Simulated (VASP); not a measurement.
Calculation: PBE GGA with D3 dispersion (Becke-Johnson damping), VASP's PBE PAW potentials (set 64) (plane waves; VASP).

Input for VASP

### KPOINTS
```
Automatic mesh
0
Gamma
6 6 6
0 0 0
```

File POSCAR:
```
Mg2Si
1
    0.0000000000     3.1346918022     3.1346918022
    3.1346918022     0.0000000000     3.1346918022
    3.1346918022     3.1346918022     0.0000000000
Mg Si
2 1
Direct
  0.2500000000   0.2500000000   0.2500000000
  0.7500000000   0.7500000000   0.7500000000
  1.0000000000   1.0000000000   0.0000000000
```

### INCAR
```
ALGO  =  Normal
EDIFF  =  1E-7
ENCUT  =  520
GGA  =  PE
ISIF  =  2
ISMEAR  =  0
IVDW  =  12
LASPH  =  .TRUE.
LCHARG  =  .FALSE.
LREAL  =  .FALSE.
LWAVE  =  .FALSE.
NELM  =  100
PREC  =  Accurate
SIGMA  =  0.05
SYSTEM  =  Mg2Si
```

POTCAR, in this order: Mg Si (PBE.64 set). Program: vasp_std.

**Question.** What will the output report for the number of irreducible k-points (NKPTS), largest plane-wave count, number of space-group operations, FFT grid (NGX, NGY, NGZ)?

**Answer.** 
| Item | Result |
|---|---|
| number of irreducible k-points (NKPTS) | 16 |
| largest plane-wave count | 1676 |
| number of space-group operations | 48 |
| FFT grid (NGX, NGY, NGZ) | 36 × 36 × 36 |

The compound is Mg2Si in the antifluorite structure. It was relaxed first.
